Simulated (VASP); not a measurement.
VASP runs on MnAs (NiAs type) share one base input (PBE GGA, plane waves, VASP's PBE PAW potentials (set 64)) and change the settings named in each case.

INCAR:
```
SYSTEM = MnAs
PREC = Accurate
ENCUT = 400
EDIFF = 1E-6
NELM = 100
ALGO = Normal
LREAL = .FALSE.
LASPH = .TRUE.
ISMEAR = 1
SIGMA = 0.1
GGA = PE
LMAXMIX = 4
ISPIN = 2
MAGMOM = 3.6 3.6 0.0 0.0
LORBIT = 10
LWAVE = .FALSE.
LCHARG = .FALSE.
ISIF = 2
```

POSCAR:
```
MnAs
1
    1.8104810000    -3.2532210000     0.0000000000
    1.8104810000     3.2532210000     0.0000000000
    0.0000000000     0.0000000000     5.6994760000
Mn As
2 2
Direct
  0.0000000000   0.0000000000   0.5000000000
  0.0000000000   0.0000000000   0.0000000000
  0.3333330000   0.6666670000   0.2500000000
  0.6925820000   0.3592480000   0.7500000000
```

### KPOINTS
```
Automatic mesh
0
G
  9 9 5
0 0 0
```

POTCAR, in this order: Mn_pv As (PBE.64 set). Program: vasp_std.

```
change                          E(σ→0) (eV/atom)  pressure (GPa)  largest force (eV/Å)  moment (μB)  −TS (eV)  irreducible k-points
------------------------------  ----------------  --------------  --------------------  -----------  --------  --------------------
base run                                 -7.0460           -3.41                 0.696         6.11    0.0004                   123
KPOINTS 2×2×1 Γ-centred mesh             -7.1123           -3.51                 0.576         6.50    0.0036                     4
KPOINTS 3×3×2 Γ-centred mesh             -7.0333           -7.25                 0.629         5.57    0.0002                    10
KPOINTS 11×11×6 Γ-centred mesh           -7.0452           -3.31                 0.687         6.14    0.0003                   244
KPOINTS 12×12×7 Γ-centred mesh           -7.0460               ?                     ?            ?   -0.0004                   296
```

**Question.** Complete the blanks.

**Answer.** 
- KPOINTS 12×12×7 Γ-centred mesh, pressure (GPa): -3.12
- KPOINTS 12×12×7 Γ-centred mesh, largest force (eV/Å): 0.698
- KPOINTS 12×12×7 Γ-centred mesh, moment (μB): 6.17

The moments were started parallel, and other spin orders were not tried in this run.

Left out are runs that ran out of time, are held back, or changed the cell or the kind of run, fixed moments of cells without a moment, rows past the twelfth, gaps on odd meshes, pressures of charged cells and columns that move by less than the noise.

The compound is MnAs in the NiAs type structure. The cell was not relaxed at this level, it is distorted from the ideal structure.
